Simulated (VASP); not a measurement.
# CuC2 with LDA: from relaxation to properties

What structure does CuC2 take at this level, and what are its properties? The steps: full relaxation (LDA), second relaxation, density, ELF and potential (LDA), bands along the symmetry lines (LDA), total and projected DOS (LDA), core levels (LDA) and vibrations at Γ (LDA). The cell is invented: it takes the structure of COD entry 1537763, Si2Ni (space group 225 there), with all of its atoms replaced by other elements, volume scaled by an estimate. It may not be a known or stable phase. Left out of this account: 1 further run (relaxation: a spoilt try).

Method: LDA; plane waves and PAW (Cu, C); invented cell, in VASP 6.6.1.

### Step 1. Starting point

Before any relaxation, the start is as follows. The structure is cubic, space group Fm-3m (No. 225). Conventional cell: a = 5.058 Å, b = 5.058 Å, c = 5.058 Å, α = 90.00°, β = 90.00°, γ = 90.00°. Nearest to Cu lie 8 C at 2.19 Å. C has 4 Cu at 2.19 Å nearest. It derives from Si2Ni. it takes the structure of COD entry 1537763, Si2Ni (space group 225 there), with all of its atoms replaced by other elements, volume scaled by an estimate. Farther neighbours are not listed.

### Step 2. Full relaxation (LDA)

Properties are meant for the cell that this level of theory prefers, so cell and atoms are relaxed first (ISIF = 3) until forces and stress are small; EDIFFG sets the threshold. LDA, the lowest rung, knows the local density alone.

Input file INCAR:

```
SYSTEM = CuC2
PREC = Accurate
ENCUT = 520
EDIFF = 1E-06
NELM = 100
ISMEAR = -1
SIGMA = 0.05
LREAL = .FALSE.
ALGO = Normal
GGA = CA
LORBIT = 11
LWAVE = .FALSE.
LCHARG = .FALSE.
IBRION = 2
NSW = 60
ISIF = 3
EDIFFG = -0.01
```

Input file POSCAR:

```
CuC2
1.0
    0.0000000000      2.5290590000      2.5290590000
    2.5290590000      0.0000000000      2.5290590000
    2.5290590000      2.5290590000      0.0000000000
Cu C
1 2
Direct
    0.0000000000      0.0000000000      0.0000000000
    0.2500000000      0.2500000000      0.2500000000
    0.7500000000      0.7500000000      0.7500000000
```

Input file KPOINTS:

```
Automatic mesh
0
Gamma
8 8 8
0 0 0
```

Potentials, in the order of the species: Cu and C (LDA family, release 64).

Run with:

```bash
mpirun -np 1 vasp_std
```

What it wrote:

```text
[banner, memory and clock lines left out]
running    1 mpi-ranks, on    1 nodes
 distrk:  each k-point on    1 cores,    1 groups
 distr:  one band on    1 cores,    1 groups

 POSCAR found type information on POSCAR CuC
 POSCAR found :  2 types and       3 ions
 LDA part: xc-table for (Slater(with rela. corr.)+CA(PZ))
 , standard interpolation
 POSCAR, INCAR and KPOINTS ok, starting setup
 FFT: planning ... GRIDC
 FFT: planning ... GRID_SOFT
 FFT: planning ... GRID
 WAVECAR not read
 entering main loop
       N       E                     dE             d eps       ncg     rms          rms(c)
DAV:   1     0.969080472601E+02    0.96908E+02   -0.92566E+03   786   0.187E+03
DAV:   2    -0.109607355236E+02   -0.10787E+03   -0.10303E+03   809   0.315E+02
DAV:   3    -0.219736559893E+02   -0.11013E+02   -0.10017E+02  1117   0.927E+01
DAV:   4    -0.224225557536E+02   -0.44890E+00   -0.44191E+00   858   0.180E+01
DAV:   5    -0.224371911769E+02   -0.14635E-01   -0.14576E-01   981   0.336E+00    0.271E+01
DAV:   6    -0.392902907126E+02   -0.16853E+02   -0.18446E+02   770   0.562E+02    0.236E+01
DAV:   7    -0.203015635625E+02    0.18989E+02   -0.40774E+01   889   0.151E+02    0.116E+01
DAV:   8    -0.178494646072E+02    0.24521E+01   -0.34493E+00  1115   0.682E+01    0.711E+00
DAV:   9    -0.167558983853E+02    0.10936E+01   -0.33048E+00  1072   0.775E+01    0.943E-01
DAV:  10    -0.168096913159E+02   -0.53793E-01   -0.65987E-01   804   0.822E+00    0.695E-01
DAV:  11    -0.168072056869E+02    0.24856E-02   -0.21793E-02  1033   0.251E+00    0.735E-01
DAV:  12    -0.168228623828E+02   -0.15657E-01   -0.14912E-01  1011   0.165E+01    0.124E+00
DAV:  13    -0.168003579796E+02    0.22504E-01   -0.43912E-02   924   0.934E+00    0.233E-01
DAV:  14    -0.167995185897E+02    0.83939E-03   -0.50841E-03  1137   0.169E+00    0.135E-02
DAV:  15    -0.167996154946E+02   -0.96905E-04   -0.66840E-04  1156   0.611E-01    0.655E-02
DAV:  16    -0.167995553110E+02    0.60184E-04   -0.15800E-04  1114   0.491E-01    0.572E-03
DAV:  17    -0.167995568035E+02   -0.14925E-05   -0.18571E-05   774   0.428E-02    0.491E-03
DAV:  18    -0.167995580865E+02   -0.12830E-05   -0.11046E-06   377   0.484E-02    0.101E-02
DAV:  19    -0.167995566160E+02    0.14705E-05   -0.22407E-06   377   0.742E-02    0.140E-03
DAV:  20    -0.167995565951E+02    0.20943E-07   -0.30990E-07   377   0.137E-02
   1 F= -.16799557E+02 E0= -.16789594E+02  d E =-.167996E+02
 curvature:   0.00 expect dE= 0.000E+00 dE for cont linesearch  0.000E+00
 trial: gam= 0.00000 g(F)=  0.178E-46 g(S)=  0.170E+01 ort = 0.000E+00 (trialstep = 0.100E+01)
 search vector abs. value=  0.170E+01
 bond charge predicted
       N       E                     dE             d eps       ncg     rms          rms(c)
DAV:   1    -0.513241507948E+02   -0.34525E+02   -0.27988E+02   895   0.525E+02    0.593E+01
DAV:   2    -0.753906982669E+02   -0.24067E+02   -0.48682E+02   874   0.918E+02    0.324E+01
DAV:   3    -0.272109993628E+02    0.48180E+02   -0.12228E+02   924   0.206E+02    0.167E+01
DAV:   4    -0.131881194852E+03   -0.10467E+03   -0.48402E+02  1121   0.833E+02    0.812E+01
DAV:   5    -0.198504951878E+02    0.11203E+03   -0.18888E+02  1124   0.256E+02    0.154E+01
DAV:   6    -0.175416876959E+02    0.23088E+01   -0.18441E+01  1019   0.147E+02    0.434E+00
DAV:   7    -0.176744329292E+02   -0.13275E+00   -0.42072E+00  1097   0.846E+01    0.437E+00
DAV:   8    -0.176949587560E+02   -0.20526E-01   -0.30466E+00   842   0.823E+01    0.410E+00
DAV:   9    -0.174443589325E+02    0.25060E+00   -0.36415E-01   916   0.318E+01    0.144E+00
DAV:  10    -0.174135080614E+02    0.30851E-01   -0.13995E-01  1121   0.154E+01    0.418E-01
DAV:  11    -0.174149446896E+02   -0.14366E-02   -0.28223E-02   794   0.163E+00    0.376E-01
DAV:  12    -0.174163571378E+02   -0.14124E-02   -0.13334E-03  1176   0.160E+00    0.521E-01
DAV:  13    -0.174148914656E+02    0.14657E-02   -0.21849E-03   987   0.149E+00    0.363E-01
DAV:  14    -0.174129913015E+02    0.19002E-02   -0.34913E-03   789   0.260E+00    0.121E-01
DAV:  15    -0.174126886069E+02    0.30269E-03   -0.66085E-04   979   0.251E-01    0.644E-02
DAV:  16    -0.174126319383E+02    0.56669E-04   -0.24421E-04   839   0.640E-01    0.326E-02
DAV:  17    -0.174126154337E+02    0.16505E-04   -0.17583E-04  1112   0.413E-01    0.286E-02
DAV:  18    -0.174126053110E+02    0.10123E-04   -0.47510E-05  1014   0.315E-01    0.115E-02
DAV:  19    -0.174126037447E+02    0.15663E-05   -0.93802E-06  1005   0.758E-02    0.302E-03
DAV:  20    -0.174126036512E+02    0.93525E-07   -0.23713E-07   392   0.179E-02
   2 F= -.17412604E+02 E0= -.17403982E+02  d E =-.613047E+00
[...]
3 F= -.17524892E+02 E0= -.17512893E+02  d E =-.725335E+00
[...]
4 F= -.17524881E+02 E0= -.17513146E+02  d E =-.725324E+00
[...]
5 F= -.17524922E+02 E0= -.17512949E+02  d E =-.412827E-04
 trial-energy change:   -0.000041  1 .order   -0.000041   -0.000382    0.000299
 step:   0.5342(harm=  0.5342)  dis= 0.00000  next Energy=   -17.524988 (dE=-0.107E-03)
 bond charge predicted
       N       E                     dE             d eps       ncg     rms          rms(c)
DAV:   1    -0.175260471967E+02   -0.11252E-02   -0.12162E-02   809   0.394E+00    0.302E-01
DAV:   2    -0.175273929643E+02   -0.13458E-02   -0.15242E-02   839   0.608E+00    0.384E-01
DAV:   3    -0.175250366974E+02    0.23563E-02   -0.63325E-03   819   0.399E+00    0.567E-02
DAV:   4    -0.175249832124E+02    0.53485E-04   -0.21617E-04   966   0.278E-01    0.112E-02
DAV:   5    -0.175249819467E+02    0.12657E-05   -0.67439E-06   976   0.344E-02    0.739E-03
DAV:   6    -0.175249811645E+02    0.78221E-06   -0.84649E-07   432   0.374E-02
   6 F= -.17524981E+02 E0= -.17513113E+02  d E =-.100191E-03
 curvature:  -0.27 expect dE=-0.104E-06 dE for cont linesearch -0.104E-06
 trial: gam=-0.03012 g(F)=  0.512E-45 g(S)=  0.388E-06 ort = 0.125E-04 (trialstep = 0.869E+00)
 search vector abs. value=  0.475E-09
 reached required accuracy - stopping structural energy minimisation
```

Wall time 73 s (1 MPI rank of AMD EPYC 7R43, shared host); peak memory 0.11 GiB.

Lines that name or quote the potential files are left out of all logs, and their timing lines are given in words.

OUTCAR, selected parts (step 2):

```text
ion  position               nearest neighbor table
   1  0.000  0.000  0.000-   3 2.19   3 2.19   3 2.19   2 2.19   3 2.19   2 2.19   2 2.19   2 2.19

  LATTYP: Found a face centered cubic cell.
 ALAT       =     5.0581180000

 Subroutine GETGRP returns: Found 48 space group operations
 (whereof 48 operations were pure point group operations)

The static configuration has the point symmetry O_h .

 Found     29 irreducible k-points:

   k-points           NKPTS =     29   k-points in BZ     NKDIM =     29   number of bands    NBANDS=     13

   dimension x,y,z NGX =    28 NGY =   28 NGZ =   28
   dimension x,y,z NGXF=    56 NGYF=   56 NGZF=   56

   ENCUT  =  520.0 eV  38.22 Ry    6.18 a.u.   6.65  6.65  6.65*2*pi/ulx,y,z

   NELECT =      19.0000    total number of electrons

 k-points in reciprocal lattice and weights: Automatic mesh
   0.00000000  0.00000000  0.00000000       0.002
   0.12500000  0.00000000  0.00000000       0.016
   0.25000000  0.00000000  0.00000000       0.016
   0.37500000  0.00000000  0.00000000       0.016
   0.50000000  0.00000000  0.00000000       0.008
   0.12500000  0.12500000  0.00000000       0.012
   0.25000000  0.12500000  0.00000000       0.047
   0.37500000  0.12500000  0.00000000       0.047
   0.50000000  0.12500000  0.00000000       0.047
[...]
-0.37500000  0.50000000  0.12500000       0.023
  -0.25000000  0.50000000  0.25000000       0.012

 average (electrostatic) potential at core
       1 -66.2143       2 -52.8023       3 -52.8023

 E-fermi :   7.6346

 k-point     1 :       0.0000    0.0000    0.0000
  band No.  band energies     occupation
    ...
      3       0.7704      2.00000
      4       0.7704      2.00000
      5       3.0792      2.00000
      6       3.0792      2.00000
      7       3.4907      2.00000
      8       8.7238      0.00000
      9       8.7238      0.00000
     10       8.7238      0.00000
     11       9.9477      0.00000
     12       9.9477      0.00000
    ...

 k-point     2 :       0.1250    0.0000    0.0000
  band No.  band energies     occupation
    ...
      4       0.8744      2.00000
      5       3.0345      2.00000
      6       3.0345      2.00000
      7       4.1156      2.00000
      8       7.6531      0.81662
      9       8.3675      0.00000
     10       8.3675      0.00000
     11       9.8239      0.00000
     12       9.8239      0.00000
     13      10.0692      0.00000

 k-point     3 :       0.2500    0.0000    0.0000
  band No.  band energies     occupation
    ...
      6       2.9782      2.00000
      7       4.4829      2.00000
      8       6.6711      2.00000
      9       7.5134      1.83714
     10       7.5134      1.83714
     11       9.5737      0.00000
     12       9.5737      0.00000
     13       9.7355      0.00000

  Total        0.0028359      0.0028359      0.0028359     -0.0000000     -0.0000000      0.0000000
  in kB        0.1757580      0.1757580      0.1757580     -0.0000000     -0.0000000      0.0000000
  external PRESSURE =       0.1757580 kB  Pullay stress =       0.0000000 kB

  energy-cutoff  :      520.00
  volume of cell :       25.85
      direct lattice vectors                 reciprocal lattice vectors
    -0.000000000  2.346840461  2.346840461    -0.213052403  0.213052403  0.213052403
     2.346840461 -0.000000000  2.346840461     0.213052403 -0.213052403  0.213052403
     2.346840461  2.346840461  0.000000000     0.213052403  0.213052403 -0.213052403

 POSITION                                       TOTAL-FORCE (eV/Angst)
 -----------------------------------------------------------------------------------
      2.34684      2.34684      0.00000         0.000000      0.000000      0.000000
      1.17342      1.17342      1.17342         0.000000      0.000000      0.000000
      3.52026      3.52026      3.52026        -0.000000     -0.000000     -0.000000
 -----------------------------------------------------------------------------------
    total drift:                                0.000000      0.000000      0.000000

  FREE ENERGIE OF THE ION-ELECTRON SYSTEM (eV)
  ---------------------------------------------------
  free  energy   TOTEN  =       -17.5249811645 eV

  energy  without entropy=      -17.5012443819  energy(sigma->0) =      -17.51311277

 reached required accuracy - stopping structural energy minimisation

 total charge
# of ion       s       p       d       tot
------------------------------------------
    1        0.523   0.793   9.075  10.390
    2        0.953   1.220   0.000   2.172
    3        0.953   1.220   0.000   2.172
--------------------------------------------------
tot          2.428   3.232   9.075  14.734

[... 3 further parts left out ...]
```

CONTCAR:

```
CuC2
   1.00000000000000
    -0.0000000000000000    2.3468404613931351    2.3468404613931351
     2.3468404613931351   -0.0000000000000000    2.3468404613931351
     2.3468404613931351    2.3468404613931351    0.0000000000000000
  Cu              C
     1     2
Direct
     0.0000000000000000    0.0000000000000000    1.0000000000000000
     0.2500000000000000    0.2500000000000000    0.2500000000000000
     0.7500000000000000    0.7500000000000000    0.7500000000000000
```

This run has no spin polarisation. Its electron count is odd, so without a moment it is a metal by construction. After so large a change of volume the plane waves of the start cell no longer fit, so the final stress carries a basis-set error. The run keeps the 48 symmetry operations of its start, so it cannot find a distortion of lower symmetry.

Relaxation path:

| step | energy less that of the first step (eV) | largest force (eV/Å) | pressure (GPa) | volume (Å³) |
| --- | --- | --- | --- | --- |
| 1 | 0.0000 | 0.0000 | -29.36 | 32.35 |
| 2 | -0.6130 | 0.0000 | 20.56 | 23.95 |
| 3 | -0.7253 | 0.0000 | -0.48 | 25.91 |
| 4 | -0.7253 | 0.0000 | 0.57 | 25.79 |
| 5 | -0.7254 | 0.0000 | -0.44 | 25.90 |
| 6 | -0.7254 | 0.0000 | 0.02 | 25.85 |

| conventional cell, symmetrised | before | after | change |
| --- | --- | --- | --- |
| a (Å) | 5.058 | 4.694 | -7.2 % |
| b (Å) | 5.058 | 4.694 | -7.2 % |
| c (Å) | 5.058 | 4.694 | -7.2 % |
| volume (Å³/atom) | 10.78 | 8.62 | -20.1 % |

The relaxed structure:

```xyz
3
Lattice="0.0000 2.3468 2.3468 2.3468 0.0000 2.3468 2.3468 2.3468 0.0000" Properties=species:S:1:pos:R:3 pbc="T T T"
Cu    0.0000    0.0000    0.0000
C     1.1734    1.1734    1.1734
C     3.5203    3.5203    3.5203
```

This step gave:

```
electrons                       : 19
bands                           : 13
irreducible k-points            : 29
symmetry operations             : 48
free energy (TOTEN)             : -17.52 eV
energy at zero smearing         : -17.51 eV
Fermi energy                    : 7.635 eV
pressure                        : 0.01758 GPa
metallic                        : yes
SCF cycles over all ionic steps : 70
```

It ends with forces that vanish by symmetry and a pressure of 0.02 GPa.

(Part 1 of 4 ends here.)

[Lines on the potential files, build, host, timing and source positions are cut from VASP's logs without a mark.]

[Logs are printed without paths, hosts, clocks, repeated set-up lines and the standing remarks that a program may print on its own settings, such as how far it seeks lower states.]

[Hosts, paths, dates, database ids (printed as entryN), source tags and the programs' standing remarks are cut or masked in the printed files.]

[A measured line is paired with the nearest computed mode of its activity, which favours agreement.]

[In band tables of VASP the shares of atoms and orbitals are scaled to a sum of 1 inside the atoms' spheres.]
